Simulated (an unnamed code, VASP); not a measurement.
Two plane-wave programs on BiBF2

File INCAR:

```
PREC = Accurate
ENCUT = 520
EDIFF = 1E-7
ISMEAR = 0
SIGMA = 0.01
LREAL = F
LASPH = T
NELM = 100
ALGO = Fast
ISIF = 2
LWAVE = F
LCHARG = T
LDIPOL = T
IDIPOL = 3
DIPOL = 0.5 0.5 0.495
GGA = PE
IVDW = 12
LELF = T
LVHAR = T
LVACPOTAV = T
NBANDS = 24
```

Contents of KPOINTS:

```
regular mesh
0
Gamma
  12 12 1
```

File POSCAR:

```
BiBF2
1.0
    4.0840000000      0.0000000000      0.0000000000
   -2.0420000000      3.5368477491      0.0000000000
    0.0000000000      0.0000000000     32.0000000000
B Bi F
1 1 2
Direct
    0.3333333333      0.6666666667      0.5111362588
    0.6666666667      0.3333333333      0.4895691593
    0.3333333333      0.6666666667      0.5556506560
    0.6666666667      0.3333333333      0.4243381560
```

Input for the unnamed code:

```yaml
crystal:
  lattice:
    - [4.084, 0.0, 0.0]
    - [-2.042, 3.5368477491, 0.0]
    - [0.0, 0.0, 32.0]
  atoms:
    - { symbol: B, position: [0.3333333333, 0.6666666667, 0.5111362588] }
    - { symbol: Bi, position: [0.6666666667, 0.3333333333, 0.4895691593] }
    - { symbol: F, position: [0.3333333333, 0.6666666667, 0.555650656] }
    - { symbol: F, position: [0.6666666667, 0.3333333333, 0.424338156] }
  periodic: [true, true, false]
basis:
  ecutwfc: 420
kpoints:
  mp_grid: { grid: [12, 12, 1] }
hamiltonian:
  xc: pbe
  dispersion: d3bj
scf:
  occupations: { method: gaussian, width: 0.01 }
output:
  forces: true
  stress: true
  eigenvalues: true
```

Alike in both runs: task single point; functional PBE; dispersion D3(BJ); k mesh 12 × 12 × 1; occupations gaussian, width 0.01 eV; no spin polarisation.

|  | VASP | unnamed code |
| --- | --- | --- |
| version | VASP 6.6.1 | unnamed code |
| potentials or method | VASP PAW PBE potentials, release 64 (B, Bi_d, F) | scalar-relativistic, plane waves, PAW |
| plane-wave cutoff (eV) | 520 | 420 |
| valence electrons in the cell | 32 | 32 |

```tsv
	VASP	unnamed code	unnamed code less VASP
gap on the k mesh at the Fermi level (eV)	0.20	0.20	+0.007
least direct gap on the mesh (eV)	0.20	0.20	+0.007
rms of the force components (eV/Å)	0.603	0.689	+0.0863
```

Atom by atom the forces differ by 0.090 eV/Å (rms over components). With one functional, cell and mesh, what is left measures potentials, basis and numerics.

Caveats: spin-orbit coupling is left out, which as a rule narrows the gap of such compounds by several tenths of an eV.

How long it took:

|  | unnamed code | VASP |
| --- | --- | --- |
| wall time | 20 s | not given |
| run on | 1 thread | 1 core |
| processor | Arm Neoverse V1 | AMD EPYC 7R43 (Zen 3) |
| launch command | `dft run input.yaml --threads 1 --pin off --max-ram 3072MiB --backend cpu --events-out ev --progress --plain --runs-dir out` | `mpirun -np 1 vasp_std > vasp.out` |

Each run was timed once on a host shared with other jobs, which can slow it. A time includes anything else that the run computed. The unnamed code was a development build.
